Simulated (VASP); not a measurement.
Computed with PBE GGA with D3 dispersion (Becke-Johnson damping), VASP's PBE PAW potentials (set 64) (plane waves; VASP 6.6.1).

VASP ran on this input.

INCAR:
```
EDIFF  =  1E-6   # SCF stop (eV)
ENCUT  =  520   # plane-wave cut-off (eV)
ISIF  =  3
LASPH  =  .True.   # aspherical one-centre terms
NSW  =  60   # most ionic steps
LCHARG  =  .False.
GGA  =  PE   # PBE
IBRION  =  2   # conjugate gradients
SYSTEM  =  Sb
PREC  =  Accurate
LWAVE  =  .False.
LMAXMIX  =  4   # l cut-off of mixed one-centre charges
ALGO  =  Normal
NELM  =  100   # most electronic steps
IVDW  =  12   # D3, Becke-Johnson
LREAL  =  .False.   # projection in real space or not
ISMEAR  =  1
SIGMA  =  0.1   # width (eV)
EDIFFG  =  -0.01
```

POSCAR:
```
Sb
1.0
  3.9573420000  -2.1550000000   0.0000000000
  3.9573420000   2.1550000000   0.0000000000
  2.7838200000   0.0000000000   3.5432930000
Sb
2
Direct
  0.2335000000   0.2335000000   0.2335000000
  0.7665000000   0.7665000000   0.7665000000
```

### KPOINTS
```
Automatic
0
Gamma
9 9 9
```

POTCAR, in this order: Sb (PBE.64 set). Program: vasp_std.

The run wrote:

### OSZICAR
```
       N       E                     dE             d eps       ncg     rms          rms(c)
DAV:   1     0.390802880516E+02    0.39080E+02   -0.36324E+03  1530   0.867E+02
DAV:   2    -0.668638245337E+01   -0.45767E+02   -0.44703E+02  2151   0.125E+02
DAV:   3    -0.824349671909E+01   -0.15571E+01   -0.15529E+01  1841   0.287E+01
DAV:   4    -0.825790936055E+01   -0.14413E-01   -0.14115E-01  1885   0.306E+00
DAV:   5    -0.825801522164E+01   -0.10586E-03   -0.10586E-03  1834   0.272E-01    0.302E+00
DAV:   6    -0.825648832850E+01    0.15269E-02   -0.26537E-03  1746   0.440E-01    0.183E+00
DAV:   7    -0.825585838160E+01    0.62995E-03   -0.64752E-03  1630   0.685E-01    0.786E-02
DAV:   8    -0.825596806996E+01   -0.10969E-03   -0.20272E-04  1657   0.109E-01    0.237E-02
DAV:   9    -0.825599883287E+01   -0.30763E-04   -0.47787E-05  1630   0.530E-02    0.668E-03
DAV:  10    -0.825599928465E+01   -0.45179E-06   -0.48018E-06  1814   0.145E-02
   1 F= -.92006986E+01 E0= -.92006306E+01  d E =-.920070E+01
       N       E                     dE             d eps       ncg     rms          rms(c)
DAV:   1    -0.826472700015E+01   -0.87282E-02   -0.10462E-01  1685   0.202E+00    0.111E-01
DAV:   2    -0.826489143846E+01   -0.16444E-03   -0.32953E-03  1618   0.450E-01    0.725E-02
DAV:   3    -0.826478256436E+01    0.10887E-03   -0.20291E-04  1624   0.886E-02    0.102E-02
DAV:   4    -0.826478094889E+01    0.16155E-05   -0.35942E-06  1774   0.164E-02    0.906E-03
DAV:   5    -0.826478075208E+01    0.19681E-06   -0.39302E-07   801   0.566E-03
   2 F= -.92040420E+01 E0= -.92039930E+01  d E =-.334343E-02
       N       E                     dE             d eps       ncg     rms          rms(c)
DAV:   1    -0.826673377243E+01   -0.19528E-02   -0.11221E-02  1688   0.661E-01    0.363E-02
DAV:   2    -0.826674955017E+01   -0.15778E-04   -0.34995E-04  1608   0.147E-01    0.236E-02
DAV:   3    -0.826673562970E+01    0.13920E-04   -0.21806E-05  1613   0.291E-02    0.334E-03
DAV:   4    -0.826673525208E+01    0.37762E-06   -0.33608E-07   924   0.540E-03
   3 F= -.92042264E+01 E0= -.92041846E+01  d E =-.352782E-02
       N       E                     dE             d eps       ncg     rms          rms(c)
DAV:   1    -0.826169681366E+01    0.50388E-02   -0.10611E-01  1549   0.186E+00    0.140E-01
DAV:   2    -0.826106054821E+01    0.63627E-03   -0.27716E-03  1589   0.399E-01    0.981E-02
DAV:   3    -0.826058148975E+01    0.47906E-03   -0.11792E-03  1603   0.187E-01    0.249E-02
DAV:   4    -0.826058060568E+01    0.88407E-06   -0.16817E-05  1717   0.364E-02    0.214E-02
DAV:   5    -0.826057942102E+01    0.11847E-05   -0.31618E-06  1617   0.123E-02    0.384E-03
DAV:   6    -0.826057925032E+01    0.17070E-06   -0.43438E-07   772   0.473E-03
   4 F= -.92067395E+01 E0= -.92066824E+01  d E =-.251312E-02
       N       E                     dE             d eps       ncg     rms          rms(c)
DAV:   1    -0.825304616277E+01    0.75333E-02   -0.14470E-01  1560   0.217E+00    0.165E-01
DAV:   2    -0.825217804805E+01    0.86811E-03   -0.37719E-03  1614   0.468E-01    0.116E-01
DAV:   3    -0.825152344436E+01    0.65460E-03   -0.16042E-03  1608   0.219E-01    0.299E-02
DAV:   4    -0.825152206873E+01    0.13756E-05   -0.22985E-05  1737   0.426E-02    0.252E-02
DAV:   5    -0.825152040397E+01    0.16648E-05   -0.44257E-06  1720   0.145E-02    0.447E-03
DAV:   6    -0.825152019874E+01    0.20523E-06   -0.55933E-07   780   0.539E-03
   5 F= -.92079407E+01 E0= -.92078416E+01  d E =-.371422E-02
       N       E                     dE             d eps       ncg     rms          rms(c)
DAV:   1    -0.825016078072E+01    0.13596E-02   -0.26410E-03  1561   0.293E-01    0.226E-02
DAV:   2    -0.825014504454E+01    0.15736E-04   -0.69969E-05  1615   0.637E-02    0.160E-02
DAV:   3    -0.825013394940E+01    0.11095E-04   -0.29430E-05  1612   0.297E-02    0.410E-03
DAV:   4    -0.825013396954E+01   -0.20140E-07   -0.36734E-07   827   0.568E-03
   6 F= -.92079594E+01 E0= -.92078509E+01  d E =-.373297E-02
       N       E                     dE             d eps       ncg     rms          rms(c)
DAV:   1    -0.825045943777E+01   -0.32549E-03   -0.16173E-03  1589   0.235E-01    0.166E-02
DAV:   2    -0.825045753256E+01    0.19052E-05   -0.41271E-05  1574   0.512E-02    0.997E-03
DAV:   3    -0.825045528679E+01    0.22458E-05   -0.93882E-06  1912   0.190E-02    0.177E-03
DAV:   4    -0.825045530367E+01   -0.16885E-07   -0.75064E-07   797   0.689E-03
   7 F= -.92080299E+01 E0= -.92079157E+01  d E =-.705431E-04
       N       E                     dE             d eps       ncg     rms          rms(c)
DAV:   1    -0.825086551995E+01   -0.41023E-03   -0.34804E-03  1589   0.344E-01    0.240E-02
DAV:   2    -0.825086174115E+01    0.37788E-05   -0.88455E-05  1574   0.750E-02    0.144E-02
DAV:   3    -0.825085741557E+01    0.43256E-05   -0.19980E-05  1919   0.278E-02    0.261E-03
DAV:   4    -0.825085748950E+01   -0.73936E-07   -0.16561E-06  1062   0.101E-02
   8 F= -.92080678E+01 E0= -.92079470E+01  d E =-.108415E-03
```

OUTCAR:
```
------------------------ aborting loop because EDIFF is reached ----------------------------------------
 Edisp (eV)   -0.95721
  FORCE on cell =-STRESS in cart. coord.  units (eV):
  Direction    XX          YY          ZZ          XY          YZ          ZX
  --------------------------------------------------------------------------------------
  Total      -0.01261    -0.01082    -0.01101     0.00000    -0.00000    -0.00059
  in kB      -0.33853    -0.29039    -0.29567     0.00000    -0.00000    -0.01594
  external pressure =       -0.31 kB  Pullay stress =        0.00 kB
  volume of cell :       59.68
      direct lattice vectors                 reciprocal lattice vectors
     3.889990541 -2.162365387 -0.026786047     0.127858237 -0.231228266 -0.098284974
     3.889990541  2.162365387 -0.026786047     0.127858237  0.231228266 -0.098284974
     2.712457668  0.000000000  3.528617272     0.001941166  0.000000000  0.281904948
 POSITION                                       TOTAL-FORCE (eV/Angst)
 -----------------------------------------------------------------------------------
      2.47911      0.00000      0.82107        -0.006075     -0.000000     -0.002012
      8.01333      0.00000      2.65398         0.006075      0.000000      0.002012
 -----------------------------------------------------------------------------------
    total drift:                                0.000000      0.000000     -0.000000
  FREE ENERGIE OF THE ION-ELECTRON SYSTEM (eV)
  ---------------------------------------------------
  free  energy   TOTEN  =        -9.2080678189 eV

  energy  without entropy=       -9.2077052349  energy(sigma->0) =       -9.20794696

 reached required accuracy - stopping structural energy minimisation
```
(Selected blocks of OUTCAR.)

File CONTCAR:
```
Sb
   1.00000000000000
     3.8899905408340696   -2.1623653871348409   -0.0267860472331961
     3.8899905408340696    2.1623653871348409   -0.0267860472331961
     2.7124576682539292    0.0000000000000000    3.5286172718308388
  Sb
     2
Direct
     0.2362754858423314    0.2362754858423314    0.2362754858451315
     0.7637245141576686    0.7637245141576686    0.7637245141548683
```

File OUTCAR:
```
 val. band max:        7.3488998685   @ k =   0.3333   0.1111   0.1111

 cond. band min:       7.3993103667   @ k =   0.4444  -0.0000   0.0000


 Fermi energy:         7.3852571158

 k-point     1 :       0.0000    0.0000    0.0000
  band No.  band energies     occupation
      1      -5.3310      2.00000
      2       2.6936      2.00000
      3       5.4193      2.00000
      4       5.5776      2.00000
      5       5.5776      2.00000
      6       9.7500      0.00000
      7      10.2219      0.00000
      8      10.2219      0.00000
      9      12.3397      0.00000

 k-point     2 :       0.1111   -0.0000   -0.0000
  band No.  band energies     occupation
      1      -5.1943      2.00000
      2       2.0593      2.00000
      3       5.4513      2.00000
      4       5.5645      2.00000
      5       5.8809      2.00000
      6       9.5626      0.00000
      7       9.8277      0.00000
      8       9.8437      0.00000
      9      11.9657      0.00000

 k-point     3 :       0.2222   -0.0000    0.0000
  band No.  band energies     occupation
      1      -4.7869      2.00000
      2       0.7634      2.00000
      3       5.4999      2.00000
      4       5.5525      2.00000
      5       6.3392      2.00000
      6       8.8866     -0.00000
      7       8.9911     -0.00000
      8       9.0371     -0.00000
      9      12.1678      0.00000

 k-point     4 :       0.3333    0.0000   -0.0000
  band No.  band energies     occupation
      1      -4.1192      2.00000
      2      -0.6461      2.00000
      3       5.5829      2.00000
      4       5.6243      2.00000
      5       6.6602      2.00000
      6       8.0454     -0.00000
      7       8.2086     -0.00000
      8       8.2476     -0.00000
      9      13.1783      0.00000

 k-point     5 :       0.4444   -0.0000    0.0000
  band No.  band energies     occupation
      1      -3.2366      2.00000
      2      -1.9331      2.00000
      3       5.6393      2.00000
...
```

Unless said otherwise, spin-orbit coupling is left out, though it shifts the bands of the heavy elements here.

The compound is Sb in the a7 structure, a semimetal. The small gap between the printed band edges comes from the coarse 9×9×9 mesh, which misses the overlap of the bands. This run relaxes it. Symmetry was kept, so distortions that lower it aren't found.
